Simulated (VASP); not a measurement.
Output of a VASP run:

### OSZICAR
```
       N       E                     dE             d eps       ncg     rms          rms(c)
DAV:   1     0.917931402506E+02    0.91793E+02   -0.79741E+03  3994   0.993E+02
DAV:   2    -0.103177182790E+02   -0.10211E+03   -0.99754E+02  5100   0.191E+02
DAV:   3    -0.139011835746E+02   -0.35835E+01   -0.35556E+01  4799   0.395E+01
DAV:   4    -0.139524479741E+02   -0.51264E-01   -0.51254E-01  5629   0.497E+00
DAV:   5    -0.139527844432E+02   -0.33647E-03   -0.33647E-03  4960   0.334E-01    0.121E+01
DAV:   6    -0.137046834481E+02    0.24810E+00   -0.25268E+00  3986   0.146E+01    0.820E+00
DAV:   7    -0.135918246740E+02    0.11286E+00   -0.60073E-01  3986   0.785E+00    0.365E+00
DAV:   8    -0.135698260128E+02    0.21999E-01   -0.70498E-02  4238   0.221E+00    0.926E-01
DAV:   9    -0.135677681340E+02    0.20579E-02   -0.98133E-03  4469   0.934E-01    0.437E-01
DAV:  10    -0.135679111033E+02   -0.14297E-03   -0.14653E-03  4434   0.274E-01    0.953E-02
DAV:  11    -0.135678762036E+02    0.34900E-04   -0.19829E-04  4756   0.126E-01    0.518E-02
DAV:  12    -0.135678775781E+02   -0.13745E-05   -0.13927E-05  4455   0.262E-02    0.363E-02
DAV:  13    -0.135678776422E+02   -0.64112E-07   -0.44417E-06  4285   0.141E-02
   1 F= -.13567878E+02 E0= -.13568105E+02  d E =0.682131E-03
```

**OUTCAR**
```
------------------------ aborting loop because EDIFF is reached ----------------------------------------
  FORCE on cell =-STRESS in cart. coord.  units (eV):
  Direction    XX          YY          ZZ          XY          YZ          ZX
  --------------------------------------------------------------------------------------
  Total       -0.4439235     -0.4439235     -0.0031070      0.0000000      0.0000000      0.0000000
  in kB       -9.1286597     -9.1286595     -0.0638913      0.0000000      0.0000000      0.0000000
  external PRESSURE =      -6.1070702 kB  Pullay stress =       0.0000000 kB
  volume of cell :       77.91
      direct lattice vectors                 reciprocal lattice vectors
     2.055300000 -3.559884000  0.000000000     0.243273488 -0.140454015  0.000000000
     2.055300000  3.559884000  0.000000000     0.243273488  0.140454015  0.000000000
     0.000000000  0.000000000  5.324400000     0.000000000  0.000000000  0.187814589
  FREE ENERGIE OF THE ION-ELECTRON SYSTEM (eV)
  ---------------------------------------------------
  free  energy   TOTEN  =       -13.5678776422 eV

  energy  without entropy=      -13.5685597727  energy(sigma->0) =      -13.56810502
```
(Selected blocks of OUTCAR.)

**POSCAR**
```
PtTe2
1
    2.0553000000    -3.5598840000     0.0000000000
    2.0553000000     3.5598840000     0.0000000000
    0.0000000000     0.0000000000     5.3244000000
Te Pt
2 1
Direct
  0.3333330000   0.6666670000   0.2540000000
  0.6666670000   0.3333330000   0.7460000000
  0.0000000000   0.0000000000   0.0000000000
```

Question: Reconstruct the remaining input files.

Answer: One answer among several that fit: the input of the run itself, PBE GGA, plane waves, VASP's PBE PAW potentials (set 64).

### KPOINTS
```
Regular mesh
0
G
  12 12 8
```

**INCAR**
```
ALGO=Normal
EDIFF=1E-6
ENCUT=400
GGA=PE
ISIF=2
ISMEAR=1
LASPH=T
LCHARG=F
LMAXMIX=6
LREAL=F
LWAVE=F
NELM=100
PREC=Accurate
SIGMA=0.1
SYSTEM=PtTe2
```

POTCAR, in this order: Te Pt (PBE.64 set). Program: vasp_std.

The compound is PtTe2 in the 1T layered structure. The cell was not relaxed at this level. The run is one of a series of settings (KPOINTS 12×12×8 Γ-centred mesh against the base run), some of them coarse on purpose.
